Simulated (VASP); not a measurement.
# AcN (Pm-3m) in VASP: a series of runs

Runs on AcN. Level: PBE. Tasks: single point.

Everything below comes from runs of VASP 6.6.1. Logs are shortened: lines on timing, memory, paths and dates and some standing lists are left out, and cuts for length are marked.

### Step 1. The cell of the first run

The structure is cubic, space group Pm-3m (No. 221). Conventional cell: a = 3.279 Å, b = 3.279 Å, c = 3.279 Å, α = 90.00°, β = 90.00°, γ = 90.00°. Within 3.7 Å of Ac (site symmetry m-3m) lie 8 N at 2.84 Å and 6 Ac at 3.28 Å. Within 3.7 Å of N (site symmetry m-3m) lie 8 Ac at 2.84 Å and 6 N at 3.28 Å.

### Step 2. Single point, PBE (17.63 Å³/atom)

The input, INCAR:

```
  PREC = Accurate
  ENCUT = 600
  EDIFF = 1E-6
  ISMEAR = 0
  SIGMA = 0.05
  LREAL = F
  LASPH = T
  NELM = 200
  ALGO = Normal
  ISIF = 2
  LWAVE = F
  LCHARG = T
  GGA = PE
  LELF = T
  LVHAR = T
  NBANDS = 15
  GGA_COMPAT = F
  LMAXMIX = 6
```

The input, KPOINTS:

```
regular mesh
0
Gamma
  10 10 10
```

The input, POSCAR:

```
AcN
1.0
    3.2792910587      0.0000000000      0.0000000000
    0.0000000000      3.2792910587      0.0000000000
    0.0000000000      0.0000000000      3.2792910587
Ac N
1 1
Direct
    0.0000000000      0.0000000000      0.0000000000
    0.5000000000      0.5000000000      0.5000000000
```

Potentials or basis: VASP PAW PBE potentials, release 64 (Ac, N).

Started as:

```
$ cat potpaw_PBE.64/Ac/POTCAR potpaw_PBE.64/N/POTCAR > POTCAR
$ mpirun -np 1 vasp_std > vasp.out
```

OUTCAR:

```text
PREC = Accurate
   ENCUT = 600
   EDIFF = 1E-6
   ISMEAR = 0
   LREAL = F
   LASPH = T
   NELM = 200
   ISIF = 2
   GGA = PE

 ion  position               nearest neighbor table
   1  0.000  0.000  0.000-
   2  0.500  0.500  0.500-

  LATTYP: Found a simple cubic cell.
 ALAT       =     3.2792910587

  Lattice vectors:

 A1 = (   3.2792910587,   0.0000000000,   0.0000000000)
 A2 = (   0.0000000000,   3.2792910587,   0.0000000000)
 A3 = (   0.0000000000,   0.0000000000,   3.2792910587)

Analysis of symmetry for initial positions (statically):
=====================================================================
 Subroutine PRICEL returns:
 Original cell was already a primitive cell.

 Routine SETGRP: Setting up the symmetry group for a
 simple cubic supercell.

 Subroutine GETGRP returns: Found 48 space group operations
 (whereof 48 operations were pure point group operations)
 out of a pool of 48 trial point group operations.

The static configuration has the point symmetry O_h .

Analysis of symmetry for dynamics (positions and initial velocities):
=====================================================================
 Subroutine PRICEL returns:
 Original cell was already a primitive cell.

 Routine SETGRP: Setting up the symmetry group for a
 simple cubic supercell.

 Subroutine GETGRP returns: Found 48 space group operations
 (whereof 48 operations were pure point group operations)
 out of a pool of 48 trial point group operations.

The dynamic configuration has the point symmetry O_h .

 Subroutine INISYM returns: Found 48 space group operations
 (whereof 48 operations are pure point group operations),
 and found     1 'primitive' translations

----------------------------------------------------------------------------------------

                                     Primitive cell

  volume of cell :      35.2647

  direct lattice vectors                    reciprocal lattice vectors
     3.279291059  0.000000000  0.000000000     0.304943960  0.000000000  0.000000000
     0.000000000  3.279291059  0.000000000     0.000000000  0.304943960  0.000000000
     0.000000000  0.000000000  3.279291059     0.000000000  0.000000000  0.304943960

  length of vectors
     3.279291059  3.279291059  3.279291059     0.304943960  0.304943960  0.304943960

  position of ions in fractional coordinates (direct lattice)
     0.000000000  0.000000000  0.000000000
     0.500000000  0.500000000  0.500000000

  ion indices of the primitive-cell ions
   primitive index   ion index
                 1           1
                 2           2

----------------------------------------------------------------------------------------

 KPOINTS: regular mesh

Automatic generation of k-mesh.
 Grid dimensions read from file:
 generate k-points for:   10   10   10

 Generating k-lattice:

  Cartesian coordinates                     Fractional coordinates (reciprocal lattice)
     0.030494396  0.000000000  0.000000000     0.100000000  0.000000000  0.000000000
     0.000000000  0.030494396  0.000000000     0.000000000  0.100000000  0.000000000
     0.000000000  0.000000000  0.030494396     0.000000000  0.000000000  0.100000000

  Length of vectors
     0.030494396  0.030494396  0.030494396

  Shift w.r.t. Gamma in fractional coordinates (k-lattice)
     0.000000000  0.000000000  0.000000000

 Subroutine IBZKPT returns following result:
 ===========================================

 Found     56 irreducible k-points:

 Following reciprocal coordinates:
            Coordinates               Weight
  0.000000  0.000000  0.000000      1.000000
  0.100000  0.000000  0.000000      6.000000
  0.200000  0.000000  0.000000      6.000000
  0.300000  0.000000  0.000000      6.000000
  0.400000  0.000000  0.000000      6.000000
  0.500000  0.000000  0.000000      3.000000
[... 16 lines left out ...]
  0.200000  0.100000  0.100000     24.000000
  0.300000  0.100000  0.100000     24.000000
 [... further k-points ...]
   k-points           NKPTS =     56   k-points in BZ     NKDIM =     56   number of bands    NBANDS=     15
   number of dos      NEDOS =    301   number of ions     NIONS =      2
   total plane-waves  NPLWV =  21952
   dimension x,y,z NGX =    28 NGY =   28 NGZ =   28
   dimension x,y,z NGXF=    56 NGYF=   56 NGZF=   56
   ions per type =               1   1
   NGX,Y,Z   is equivalent  to a cutoff of  14.19, 14.19, 14.19 a.u.
   NGXF,Y,Z  is equivalent  to a cutoff of  28.39, 28.39, 28.39 a.u.
 SYSTEM =  unknown system
   PREC   = accura    normal or accurate (medium, high low for compatibility)
   ISTART =      0    job   : 0-new  1-cont  2-samecut
   ICHARG =      2    charge: 1-file 2-atom 10-const
   ISPIN  =      1    spin polarized calculation?
   LNONCOLLINEAR =      F non collinear calculations
   LSORBIT =      F    spin-orbit coupling
   LASPH  =      T    aspherical Exc in radial PAW
   ENCUT  =  600.0 eV  44.10 Ry    6.64 a.u.   6.55  6.55  6.55*2*pi/ulx,y,z
   NELM   =    200;   NELMIN=  2; NELMDL= -5     # of ELM steps
   EDIFF  = 0.1E-05   stopping-criterion for ELM
   LREAL  =      F    real-space projection
   EDIFFG = 0.1E-04   stopping-criterion for IOM
   NSW    =      0    number of steps for IOM
   IBRION =     -1    ionic relax: 0-MD 1-quasi-New 2-CG
   NFREE  =      0    steps in history (QN), initial steepest desc. (CG)
   ISIF   =      2    stress and relaxation
   ISYM   =      2    0-nonsym 1-usesym 2-fastsym
   POTIM  = 0.5000    time-step for ionic-motion
   TEBEG  =    0.0;   TEEND  =   0.0 temperature during run
   PSTRESS=    0.0 pullay stress
   NELECT =      16.0000    total number of electrons
   NUPDOWN=      -1.0000    fix difference up-down
   EMIN   =  10.00;   EMAX   =-10.00  energy-range for DOS
   EFERMI =   0.00;   METHOD = LEGACY
   ISMEAR =     0;   SIGMA  =   0.05  broadening in eV -4-tet -1-fermi 0-gaus
   EFERMI_NEDOS =   21; number of points for ismear=-14 and -15
   IALGO  =     38    algorithm
   IMIX   =      4    mixing-type and parameters
     AMIX     =   0.40;   BMIX     =  1.00
     AMIX_MAG =   1.60;   BMIX_MAG =  1.00
  volume/ion in A,a.u.               =      17.63       118.99
  Fermi-wavevector in a.u.,A,eV,Ry     =   1.257964  2.377207 21.530856  1.582473
  Thomas-Fermi vector in A             =   2.391597
   LORBIT       =      0    0 simple, 1 ext, 2 COOP (PROOUT), +10 PAW based schemes
   GGA     = PE    functional components
   LHFCALC =     F    Hartree Fock is set to
   AEXX    =    0.0000 exact exchange contribution
   IVDW    =     0    specifies the selected vdW correction
   LEPSILON=     F    determine dielectric tensor
   LRPA    =     F    only Hartree local field effects (RPA)
 non-spin polarized calculation
 Gauss-broadening in eV      SIGMA  =   0.05
  energy-cutoff  :      600.00
  volume of cell :       35.26
 maximum number of plane-waves:      1208
 NGX is ok and might be reduce to    28
   NGX = 13   NGY = 13   NGZ = 13

 number of electron      16.0000001 magnetization

 Free energy of the ion-electron system (eV)
  ---------------------------------------------------
  ext. energy  EPLUGINS =         0.00000000
  ---------------------------------------------------
  free energy    TOTEN  =       -13.35144410 eV

  energy without entropy =      -13.35107096  energy(sigma->0) =      -13.35125753

 E-fermi :   8.5928     XC(G=0): -11.6366

 val. band max:        8.5440429832   @ k =   0.1000   0.1000   0.0000
 cond. band min:       8.6303856308   @ k =   0.1000   0.0000   0.0000
 fundamental gap:      0.0863426476
 Fermi energy:         8.5927907191

 k-point     1 :       0.0000    0.0000    0.0000
  band No.  band energies     occupation
      1     -26.1787      2.00000
      2      -4.5965      2.00000
      3      -4.5965      2.00000
      4      -4.5965      2.00000
      5      -3.9313      2.00000
      6       8.1745      2.00000
      7       8.1745      2.00000
      8       8.7351      0.00006
      9       8.7351      0.00006
     10       8.7351      0.00006
     11      12.5533      0.00000
     12      14.2779      0.00000
     13      14.2779      0.00000
     14      14.2779      0.00000
     15      16.1423      0.00000

 k-point     2 :       0.1000    0.0000    0.0000
  band No.  band energies     occupation
      1     -26.1510      2.00000
      2      -5.4013      2.00000
      3      -4.5559      2.00000
      4      -4.5559      2.00000
      5      -3.3290      2.00000
      6       7.9721      2.00000
      7       8.2548      2.00000
      8       8.6304      0.28763
      9       8.6304      0.28763
     10       8.8978      0.00000
     11      13.1804      0.00000
     12      14.0979      0.00000
     13      14.2576      0.00000
     14      14.2576      0.00000
     15      16.0484      0.00000

 k-point     3 :       0.2000    0.0000    0.0000
  band No.  band energies     occupation
      1     -26.0771      2.00000
      2      -6.5137      2.00000
      3      -4.4471      2.00000
      4      -4.4471      2.00000
      5      -2.6864      2.00000
      6       6.9305      2.00000
      7       8.3435      2.00000
      8       8.3435      2.00000
      9       8.4862      1.99744
     10      10.1863      0.00000
     11      13.6131      0.00000
     12      14.2598      0.00000
     13      14.2598      0.00000
     14      14.4983      0.00000
     15      15.8484      0.00000
[... 343 lines left out ...]
 k-point    23 :       0.2000    0.1000    0.1000
  band No.  band energies     occupation
      1     -26.0225      2.00000
      2      -6.4501      2.00000
      3      -5.0154      2.00000
      4      -4.7722      2.00000
      5      -2.2615      2.00000
      6       6.8480      2.00000
      7       7.9701      2.00000
      8       8.2901      2.00000
      9       9.3412      0.00000
     10      10.4097      0.00000
     11      13.6362      0.00000
     12      13.7092      0.00000
     13      14.4963      0.00000
     14      14.7825      0.00000
     15      15.5017      0.00000

 k-point    24 :       0.3000    0.1000    0.1000
  band No.  band energies     occupation
      1     -25.9295      2.00000
      2      -7.3526      2.00000
      3      -4.8366      2.00000
      4      -4.6251      2.00000
      5      -2.0501      2.00000
      6       6.1464      2.00000
      7       7.5419      2.00000
      8       8.1891      2.00000
      9       9.6007      0.00000
     10      11.9034      0.00000
     11      13.2650      0.00000
     12      13.6782      0.00000
     13      14.5666      0.00000
     14      14.8604      0.00000
     15      15.7920      0.00000

 [... further k-points ...]
[... 5 lines left out ...]
  --------------------------------------------------------------------------------------
  -------------------------------------------------------------------------------------
  Total        0.4916882      0.4916882      0.4916882      0.0000000      0.0000000     -0.0000000
  in kB       22.3388304     22.3388304     22.3388304      0.0000000      0.0000000     -0.0000000
  external PRESSURE =      22.3388304 kB  Pullay stress =       0.0000000 kB

 VOLUME and BASIS-vectors are now :
 -----------------------------------------------------------------------------
  energy-cutoff  :      600.00
  volume of cell :       35.26
      direct lattice vectors                 reciprocal lattice vectors
     3.279291059  0.000000000  0.000000000     0.304943960  0.000000000  0.000000000
     0.000000000  3.279291059  0.000000000     0.000000000  0.304943960  0.000000000
     0.000000000  0.000000000  3.279291059     0.000000000  0.000000000  0.304943960

 POSITION                                       TOTAL-FORCE (eV/Angst)
 -----------------------------------------------------------------------------------
      0.00000      0.00000      0.00000         0.000000      0.000000      0.000000
      1.63965      1.63965      1.63965         0.000000      0.000000      0.000000
 -----------------------------------------------------------------------------------
    total drift:                                0.000000      0.000000      0.000000

  FREE ENERGIE OF THE ION-ELECTRON SYSTEM (eV)
  ---------------------------------------------------
  free  energy   TOTEN  =       -13.3514441020 eV

  energy  without entropy=      -13.3510709629  energy(sigma->0) =      -13.35125753
```

Run time: 21 s. Hardware: 1 thread of Intel Xeon Platinum 8488C (Sapphire Rapids), shared host; peak memory 0.2 GiB.

Results:

```
Free energy            : -13.3514 eV
Pressure               : 2.2 GPa
Band gap on the k mesh : zero (bands 8 and 9 overlap by 0.25 eV)
```

Caveat: spin-orbit coupling is left out, which moves the levels of the heavy elements.

### Step 3. Single point, PBE (18.03 Å³/atom)

This run uses another cell than the first one, of 18.03 Å³/atom.

The input, INCAR:

```
SYSTEM = AcN
  PREC = Accurate
  ENCUT = 600
  EDIFF = 1E-6
  ISMEAR = 0
  SIGMA = 0.05
  LREAL = .FALSE.
  LASPH = .TRUE.
  NELM = 200
  ALGO = Normal
  ISIF = 2
  LWAVE = .FALSE.
  LCHARG = .FALSE.
  GGA = PE
  NBANDS = 15
  GGA_COMPAT = .FALSE.
  LMAXMIX = 6
```

The input, KPOINTS:

```
Automatic mesh
0
G
  10 10 10
  0 0 0
```

The input, POSCAR:

```
AcN
1.0
    3.3036404783      0.0000000000      0.0000000000
    0.0000000000      3.3036404783      0.0000000000
    0.0000000000      0.0000000000      3.3036404783
Ac N
1 1
Direct
    0.0000000000      0.0000000000      0.0000000000
    0.5000000000      0.5000000000      0.5000000000
```

Potentials or basis: VASP PAW PBE potentials, release 64 (Ac, N).

Started as:

```
$ cat potpaw_PBE.64/Ac/POTCAR potpaw_PBE.64/N/POTCAR > POTCAR
$ mpirun -np 1 vasp_std > vasp.out
```

Wall time 20 s (1 thread of Intel Xeon Platinum 8488C (Sapphire Rapids), shared host); peak memory 0.2 GiB.

The run converged. Its results:

```yaml
Free_energy: -13.3568 eV
Pressure: -0.3 GPa
Band_gap_on_the_k_mesh: zero (bands 8 and 9 overlap by 0.22 eV)
```

Levels at points of the mesh, in eV from the Fermi level:
```
           k point  band 5  band 6  band 7  band 8  band 9  band 10  band 11  band 12
(0.00, 0.00, 0.00)  -12.46   -0.39   -0.39    0.13    0.13     0.13     3.70     5.64
(0.50, 0.00, 0.00)  -10.34   -3.68   -1.01   -1.01    0.78     3.54     5.06     5.97
(0.50, 0.50, 0.00)  -12.09   -0.92   -0.92   -0.35    1.34     2.68     5.18     5.18
(0.50, 0.50, 0.50)  -11.46   -4.01   -4.01   -4.01    6.14     6.14     6.14     6.86
```

Caveat: spin-orbit coupling is left out, which moves the levels of the heavy elements.

The gap in the log of VASP goes by the Fermi energy; the results here count the filled bands.